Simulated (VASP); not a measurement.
The system is Cu2Mo.

```xyz
3
Lattice="3.9573 0.0000 0.0000 -1.9787 3.4272 0.0000 0.0000 0.0000 3.7899" Properties=species:S:1:pos:R:3 pbc="T T T"
Cu    0.0000    0.0000    1.8949
Cu    0.0000    2.2848    0.0000
Mo    1.9787    1.1424    1.8949
```

The cell was built by a generator and needn't be a form met in nature.

| Property | Result |
| --- | --- |
| Program | VASP 6.6.1 |
| Task | relaxation of cell and atoms |
| Functional | PBE |
| Potentials or basis | VASP PAW PBE potentials, release 64 (Cu, Mo_sv) |
| Cutoff | 520 eV |
| k mesh | 6 × 6 × 6 |
| Occupations | gaussian, width 0.15 eV |
| Spin | no spin polarisation |

At the start: pressure -3.1 GPa; volume 17.13 Å³/atom.

Question: Where does the relaxation end?

Answer: Over 17 steps the energy falls by 941.2 meV/atom and the volume is 13.65 Å³/atom (-20.3 %); space group P-6m2 (No. 187, to 0.05 Å).

The path:
```tsv
step	energy change (eV)	largest force (eV/Å)	pressure (GPa)	volume (Å³)
1	0.0000	0.0000	-3.06	51.40
2	-0.7681	0.0000	-4.00	48.72
3	-2.5277	0.0000	-7.98	42.43
4	85.5605	0.0000	1015.31	24.15
5	-1.8603	0.0000	-0.46	42.20
6	-2.8001	0.0000	1.58	40.24
7	4.0033	0.0000	125.54	32.93
8	-2.8061	0.0000	3.84	39.95
9	-2.8022	0.0000	5.33	39.66
10	-2.7560	0.0000	-7.51	43.00
11	-2.8220	0.0000	0.29	40.87
12	-2.8222	0.0000	0.21	40.76
13	-2.8170	0.0000	2.35	40.21
14	-2.8216	0.0000	2.06	40.60
15	-2.8221	0.0000	1.86	40.70
16	-2.8221	0.0000	0.52	40.74
17	-2.8235	0.0000	0.32	40.95
```

Final structure:
```cif
data_structure
_symmetry_space_group_name_H-M 'P 1'
_symmetry_Int_Tables_number 1
_cell_length_a 4.3751
_cell_length_b 4.3751
_cell_length_c 2.4701
_cell_angle_alpha 90.000
_cell_angle_beta 90.000
_cell_angle_gamma 120.000
_cell_volume 40.95
loop_
_atom_site_label
_atom_site_type_symbol
_atom_site_fract_x
_atom_site_fract_y
_atom_site_fract_z
_atom_site_occupancy
Cu1 Cu 0.00000 0.00000 0.50000 1
Cu2 Cu 0.33333 0.66667 0.00000 1
Mo1 Mo 0.66667 0.33333 0.50000 1
```

Caveat: the volume moved by over 15 % at a fixed basis, so the end points are rough.

Time and hardware: the PBE cell relaxation behind this (3 atoms in its input) took 3.7 min on one MPI rank of Intel Xeon Platinum 8259CL (Skylake/Cascade Lake). Command: `mpirun -np 1 vasp_std > vasp.out`. The host was shared with other jobs, which can slow a run.
